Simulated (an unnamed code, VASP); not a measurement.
## One calculation of ZrF, two programs

```xyz
2
Lattice="1.4702 -2.0800 0.0000 1.4702 2.0800 0.0000 0.0000 0.0000 4.1768" Properties=species:S:1:pos:R:3 pbc="T T T"
Zr    1.4702    0.0000    2.0884
F     0.0000    0.0000    0.0000
```

Change from the starting cell: species swapped into the MoW type (Cmmm, No. 65).

Alike in both runs: task relaxation of cell and atoms; functional PBE; k mesh 8 × 8 × 4; occupations gaussian, width 0.1 eV; no spin polarisation.

|  | VASP | unnamed code |
| --- | --- | --- |
| version | VASP 6.6.1 | unnamed code |
| potentials or method | VASP PAW PBE potentials, release 64 (Zr_sv, F) | scalar-relativistic, plane waves, PAW |
| plane-wave cutoff (eV) | 600 | 420 |
| valence electrons in the cell | 19 | 19 |

The unnamed code gave:

| Quantity | Value |
| --- | --- |
| gap on the k mesh at the Fermi level, each at its own relaxed structure (eV) | none |
| relaxed volume (Å³/atom) | 16.27 |
| relaxed cell length with the largest relative difference (Å) | 3.358 |
| energy change over the relaxation (meV/atom) | -752 |

Q: What did VASP give for the same quantities?

A: gap on the k mesh at the Fermi level, each at its own relaxed structure (eV): none; relaxed volume (Å³/atom): 15.22; relaxed cell length with the largest relative difference (Å): 3.164; energy change over the relaxation (meV/atom): -644.

A gap of «none» marks a metal or a gap that the smearing closes. One of these differences is far larger than is usual between the two programs; its cause wasn't traced.

Caveats: the k mesh is coarse (spacing up to 0.38 Å⁻¹), so the values aren't converged; the volume moved by over 15 % (VASP); an odd number of electrons without spin polarisation forces a metal; a magnetic or distorted state may lie lower.

How long it took:

|  | VASP | unnamed code |
| --- | --- | --- |
| wall time | not given | 35 s |
| run on | 1 core | 1 thread |
| processor | Intel Xeon 6975P-C (Granite Rapids) | Intel Xeon Platinum 8259CL (Skylake/Cascade Lake) |
| launch command | `mpirun -np 1 vasp_std > vasp.out` | `dft run input.yaml --threads 1 --pin off --max-ram 2560MiB --backend cpu --events-out ev --progress --plain --runs-dir out` |

Each time is that of a single run on a host shared with other jobs, which can slow it. The unnamed code's time covers its whole relaxation, of 20 steps. The unnamed code was a development build.
